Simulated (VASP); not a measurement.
OSZICAR of a VASP run on In35P36:

### OSZICAR
```
...
DAV:   1    -0.287092085205E+03    0.15344E+00   -0.21869E+01   728   0.615E+00    0.285E+00
RMM:   2    -0.287181133852E+03   -0.89049E-01   -0.13226E+00   720   0.183E+00    0.477E-01
RMM:   3    -0.287218172345E+03   -0.37038E-01   -0.36255E-01   786   0.881E-01    0.896E-01
RMM:   4    -0.287217369849E+03    0.80250E-03   -0.34571E-02   761   0.341E-01    0.958E-01
RMM:   5    -0.287215705119E+03    0.16647E-02   -0.66466E-03   776   0.152E-01    0.814E-01
RMM:   6    -0.287213776463E+03    0.19287E-02   -0.44663E-03   723   0.899E-02    0.450E-01
RMM:   7    -0.287214678012E+03   -0.90155E-03   -0.22175E-02   851   0.136E-01    0.367E-01
RMM:   8    -0.287213785204E+03    0.89281E-03   -0.11948E-03   721   0.524E-02    0.212E-01
RMM:   9    -0.287213523987E+03    0.26122E-03   -0.63096E-03   825   0.680E-02    0.126E-01
RMM:  10    -0.287213358648E+03    0.16534E-03   -0.94104E-04   722   0.328E-02    0.347E-02
RMM:  11    -0.287213372752E+03   -0.14103E-04   -0.93192E-05   580   0.137E-02    0.289E-02
RMM:  12    -0.287213366666E+03    0.60857E-05   -0.43154E-05   496   0.796E-03
  11 F= -.28721337E+03 E0= -.28719940E+03  d E =-.363159E-01  mag=     1.0000
       N       E                     dE             d eps       ncg     rms          rms(c)
DAV:   1    -0.287191633861E+03    0.21739E-01   -0.11495E+01   720   0.437E+00    0.151E+00
RMM:   2    -0.287236391204E+03   -0.44757E-01   -0.63234E-01   720   0.130E+00    0.310E-01
RMM:   3    -0.287251992733E+03   -0.15602E-01   -0.15416E-01   759   0.617E-01    0.544E-01
RMM:   4    -0.287252570951E+03   -0.57822E-03   -0.17542E-02   800   0.244E-01    0.438E-01
RMM:   5    -0.287250892563E+03    0.16784E-02   -0.58534E-03   725   0.120E-01    0.259E-01
RMM:   6    -0.287251704480E+03   -0.81192E-03   -0.99177E-03   748   0.111E-01    0.117E-01
RMM:   7    -0.287251473604E+03    0.23088E-03   -0.67382E-04   727   0.506E-02    0.104E-01
RMM:   8    -0.287250968397E+03    0.50521E-03   -0.17611E-03   750   0.421E-02    0.408E-02
RMM:   9    -0.287250978414E+03   -0.10017E-04   -0.13247E-04   692   0.200E-02    0.258E-02
RMM:  10    -0.287250978378E+03    0.35481E-07   -0.62563E-05   577   0.119E-02
  12 F= -.28725098E+03 E0= -.28723685E+03  d E =-.739277E-01  mag=     1.0000
       N       E                     dE             d eps       ncg     rms          rms(c)
DAV:   1    -0.287276259724E+03   -0.25281E-01   -0.72243E-01   720   0.122E+00    0.443E-01
RMM:   2    -0.287279970192E+03   -0.37105E-02   -0.48489E-02   720   0.392E-01    0.106E-01
RMM:   3    -0.287280971508E+03   -0.10013E-02   -0.10642E-02   753   0.182E-01    0.109E-01
RMM:   4    -0.287280988496E+03   -0.16988E-04   -0.14164E-03   800   0.770E-02    0.996E-02
RMM:   5    -0.287280874239E+03    0.11426E-03   -0.33402E-04   722   0.354E-02    0.638E-02
RMM:   6    -0.287280857693E+03    0.16546E-04   -0.47439E-04   733   0.288E-02    0.213E-02
RMM:   7    -0.287280854947E+03    0.27466E-05   -0.42695E-05   545   0.134E-02
  13 F= -.28728085E+03 E0= -.28726670E+03  d E =-.298766E-01  mag=     1.0000
       N       E                     dE             d eps       ncg     rms          rms(c)
DAV:   1    -0.287285005568E+03   -0.41479E-02   -0.26397E+00   720   0.234E+00    0.866E-01
RMM:   2    -0.287299028023E+03   -0.14022E-01   -0.18097E-01   720   0.751E-01    0.203E-01
RMM:   3    -0.287302750577E+03   -0.37226E-02   -0.39410E-02   753   0.350E-01    0.222E-01
RMM:   4    -0.287302823980E+03   -0.73403E-04   -0.52843E-03   804   0.148E-01    0.207E-01
RMM:   5    -0.287302398064E+03    0.42592E-03   -0.12294E-03   731   0.675E-02    0.138E-01
RMM:   6    -0.287302317591E+03    0.80473E-04   -0.17980E-03   735   0.551E-02    0.425E-02
RMM:   7    -0.287302318387E+03   -0.79531E-06   -0.17205E-04   714   0.263E-02    0.297E-02
RMM:   8    -0.287302291636E+03    0.26751E-04   -0.82343E-05   659   0.142E-02    0.101E-02
RMM:   9    -0.287302293787E+03   -0.21507E-05   -0.37905E-05   500   0.850E-03
  14 F= -.28730229E+03 E0= -.28728814E+03  d E =-.513154E-01  mag=     1.0000
       N       E                     dE             d eps       ncg     rms          rms(c)
DAV:   1    -0.287308123724E+03   -0.58321E-02   -0.21390E-01   736   0.739E-01    0.278E-01
RMM:   2    -0.287309369540E+03   -0.12458E-02   -0.15297E-02   720   0.236E-01    0.622E-02
RMM:   3    -0.287309634267E+03   -0.26473E-03   -0.29860E-03   751   0.110E-01    0.586E-02
RMM:   4    -0.287309644922E+03   -0.10656E-04   -0.48376E-04   773   0.481E-02    0.509E-02
RMM:   5    -0.287309613522E+03    0.31400E-04   -0.20517E-04   720   0.255E-02    0.144E-02
RMM:   6    -0.287309618316E+03   -0.47939E-05   -0.52749E-05   588   0.137E-02
  15 F= -.28730962E+03 E0= -.28729546E+03  d E =-.732453E-02  mag=     1.0000
       N       E                     dE             d eps       ncg     rms          rms(c)
DAV:   1    -0.287310324524E+03   -0.71100E-03   -0.28092E-01   736   0.849E-01    0.320E-01
RMM:   2    -0.287311982906E+03   -0.16584E-02   -0.20542E-02   720   0.272E-01    0.723E-02
RMM:   3    -0.287312357421E+03   -0.37452E-03   -0.41327E-03   757   0.128E-01    0.703E-02
RMM:   4    -0.287312369326E+03   -0.11905E-04   -0.63330E-04   777   0.551E-02    0.604E-02
RMM:   5    -0.287312326218E+03    0.43108E-04   -0.28121E-04   722   0.295E-02    0.178E-02
RMM:   6    -0.287312333461E+03   -0.72435E-05   -0.76313E-05   677   0.162E-02
  16 F= -.28731233E+03 E0= -.28729817E+03  d E =-.100397E-01  mag=     1.0000
       N       E                     dE             d eps       ncg     rms          rms(c)
DAV:   1    -0.287314549322E+03   -0.22231E-02   -0.77871E-02   736   0.440E-01    0.142E-01
RMM:   2    -0.287314957413E+03   -0.40809E-03   -0.50748E-03   720   0.137E-01    0.351E-02
RMM:   3    -0.287315065977E+03   -0.10856E-03   -0.11267E-03   765   0.649E-02    0.397E-02
RMM:   4    -0.287315070136E+03   -0.41581E-05   -0.15948E-04   738   0.268E-02    0.343E-02
RMM:   5    -0.287315056562E+03    0.13574E-04   -0.57268E-05   625   0.142E-02    0.154E-02
RMM:   6    -0.287315060409E+03   -0.38475E-05   -0.40937E-05   517   0.970E-03
  17 F= -.28731506E+03 E0= -.28730091E+03  d E =-.272695E-02  mag=     1.0000
       N       E                     dE             d eps       ncg     rms          rms(c)
DAV:   1    -0.287315718014E+03   -0.66145E-03   -0.20637E-01   736   0.717E-01    0.233E-01
RMM:   2    -0.287316792883E+03   -0.10749E-02   -0.13459E-02   720   0.223E-01    0.572E-02
RMM:   3    -0.287317080635E+03   -0.28775E-03   -0.29864E-03   763   0.106E-01    0.631E-02
RMM:   4    -0.287317093071E+03   -0.12435E-04   -0.43503E-04   775   0.440E-02    0.549E-02
RMM:   5    -0.287317057263E+03    0.35808E-04   -0.14762E-04   719   0.230E-02    0.249E-02
RMM:   6    -0.287317067169E+03   -0.99063E-05   -0.11346E-04   686   0.163E-02    0.136E-02
RMM:   7    -0.287317062380E+03    0.47895E-05   -0.12618E-05   439   0.738E-03
  18 F= -.28731706E+03 E0= -.28730293E+03  d E =-.472892E-02  mag=     1.0000
       N       E                     dE             d eps       ncg     rms          rms(c)
DAV:   1    -0.287318481570E+03   -0.14144E-02   -0.14720E-01   736   0.596E-01    0.187E-01
RMM:   2    -0.287319276691E+03   -0.79512E-03   -0.92141E-03   720   0.183E-01    0.414E-02
RMM:   3    -0.287319473818E+03   -0.19713E-03   -0.19861E-03   756   0.863E-02    0.524E-02
RMM:   4    -0.287319486868E+03   -0.13050E-04   -0.31466E-04   792   0.367E-02    0.474E-02
RMM:   5    -0.287319462580E+03    0.24288E-04   -0.72044E-05   652   0.173E-02    0.257E-02
RMM:   6    -0.287319464395E+03   -0.18148E-05   -0.86673E-05   653   0.135E-02
  19 F= -.28731946E+03 E0= -.28730534E+03  d E =-.240201E-02  mag=     1.0000
       N       E                     dE             d eps       ncg     rms          rms(c)
DAV:   1    -0.287319011752E+03    0.45083E-03   -0.20906E-01   736   0.711E-01    0.227E-01
RMM:   2    -0.287320125425E+03   -0.11137E-02   -0.13249E-02   720   0.219E-01    0.511E-02
RMM:   3    -0.287320425987E+03   -0.30056E-03   -0.29777E-03   760   0.105E-01    0.625E-02
RMM:   4    -0.287320445399E+03   -0.19412E-04   -0.45555E-04   793   0.441E-02    0.560E-02
RMM:   5    -0.287320411661E+03    0.33737E-04   -0.10727E-04   686   0.209E-02    0.301E-02
RMM:   6    -0.287320415817E+03   -0.41557E-05   -0.12366E-04   678   0.164E-02    0.115E-02
RMM:   7    -0.287320413545E+03    0.22723E-05   -0.13078E-05   443   0.771E-03
  20 F= -.28732041E+03 E0= -.28730629E+03  d E =-.335117E-02  mag=     1.0000
       N       E                     dE             d eps       ncg     rms          rms(c)
DAV:   1    -0.287321254770E+03   -0.83895E-03   -0.11273E-01   736   0.521E-01    0.152E-01
RMM:   2    -0.287321822578E+03   -0.56781E-03   -0.67922E-03   720   0.158E-01    0.387E-02
RMM:   3    -0.287321976067E+03   -0.15349E-03   -0.15345E-03   765   0.748E-02    0.479E-02
RMM:   4    -0.287321978710E+03   -0.26436E-05   -0.20666E-04   751   0.308E-02    0.389E-02
RMM:   5    -0.287321963198E+03    0.15513E-04   -0.72369E-05   635   0.160E-02    0.170E-02
RMM:   6    -0.287321967150E+03   -0.39519E-05   -0.44683E-05   519   0.104E-02
  21 F= -.28732197E+03 E0= -.28730784E+03  d E =-.155360E-02  mag=     1.0000
       N       E                     dE             d eps       ncg     rms          rms(c)
DAV:   1    -0.287321828919E+03    0.13428E-03   -0.79126E-02   736   0.437E-01    0.131E-01
RMM:   2    -0.287322217840E+03   -0.38892E-03   -0.48348E-03   720   0.133E-01    0.339E-02
RMM:   3    -0.287322336414E+03   -0.11857E-03   -0.11644E-03   775   0.638E-02    0.404E-02
RMM:   4    -0.287322337409E+03   -0.99538E-06   -0.14273E-04   711   0.256E-02    0.318E-02
RMM:   5    -0.287322327993E+03    0.94161E-05   -0.54077E-05   575   0.137E-02
  22 F= -.28732233E+03 E0= -.28730821E+03  d E =-.191445E-02  mag=     1.0000
```

Q: Which electronic solver shows in the log?

A: It is blocked Davidson (ALGO = Normal, or the opening steps of other solvers) and then RMM-DIIS (ALGO = Fast or VeryFast). The INCAR had ALGO = Fast.

Q: How was spin treated?

A: Collinear spin (ISPIN = 2): the summary line carries one mag value, 1.00 μB in the cell.

Q: Can the final energy be trusted as converged?

A: The calculation finished and met its thresholds. It stopped with EDIFF = 1E-5, NELM = 100, NSW = 60 and EDIFFG = -0.03 after 22 ionic steps (PBE GGA, plane waves, VASP's PBE PAW potentials (set 64)). The supercell is sampled at Γ alone, which is coarse: total energies, pressure and levels can be off, energies of defects by several tenths of an eV. The run has a spin-polarised start.

The cell is a supercell with a defect, built from a database entry that may be metastable or hypothetical: vac_In. The total moment is imposed (NUPDOWN), so this need not be the lowest spin state.
